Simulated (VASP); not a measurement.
# Results of a VASP single-point calculation on CsSrBr3 (strained cubic perovskite)

POSCAR

```
Cs Sr Br
 1.0000000000000000
     5.9641671518999999    0.0000000000000000    0.0000000000000000
     0.0000000000000000    5.9641671518999999    0.0000000000000000
     0.0000000000000000    0.0000000000000000    5.7852421374000000
 Cs  Sr  Br
   1   1   3
Cartesian
  0.0000000000000000  0.0000000000000000  0.0000000000000000
  2.9820835759500000  2.9820835759500000  2.8926210686999996
  2.9820835759500000  2.9820835759500000  0.0000000000000000
  2.9820835759500000  0.0000000000000000  2.8926210686999996
  0.0000000000000000  2.9820835759500000  2.8926210686999996
```

* gap between bands v and c: 4.30 eV
* least direct gap: 4.49 eV

Band v is the last that the valence electrons fill when counted band by band, and c is the next. Levels in eV from the top of v:

| point | v−1 | v | c | c+1 |
| --- | --- | --- | --- | --- |
| Γ | -0.22 | -0.20 | 4.30 | 5.09 |
| X | -0.33 | -0.32 | 5.38 | 5.95 |
| M | -0.72 | -0.05 | 6.44 | 6.44 |
| R | 0.00 | 0.00 | 5.97 | 6.00 |

**Question.** Which of these levels of theory gave these results?
A. PBE0
B. PBEsol
C. r²SCAN
D. PBE
E. HSE06
F. PBE with spin–orbit coupling
G. LDA

**Answer.** D.

The INCAR was:

```
NELM = 120
GGA = PE
NBANDS = 28
ENCUT = 520
LASPH = .TRUE.
NSW = 0
LCHARG = .FALSE.
LWAVE = .FALSE.
IBRION = -1
LREAL = .FALSE.
PREC = Accurate
SIGMA = 0.02
EDIFF = 1E-7
ISIF = 2
ISMEAR = -1
```

The PBE single point behind this (5 atoms in its input) took 2.1 min on one MPI rank of Intel Xeon Platinum 8488C. The command was `mpirun -np 1 vasp_std`. The host was shared with other jobs.
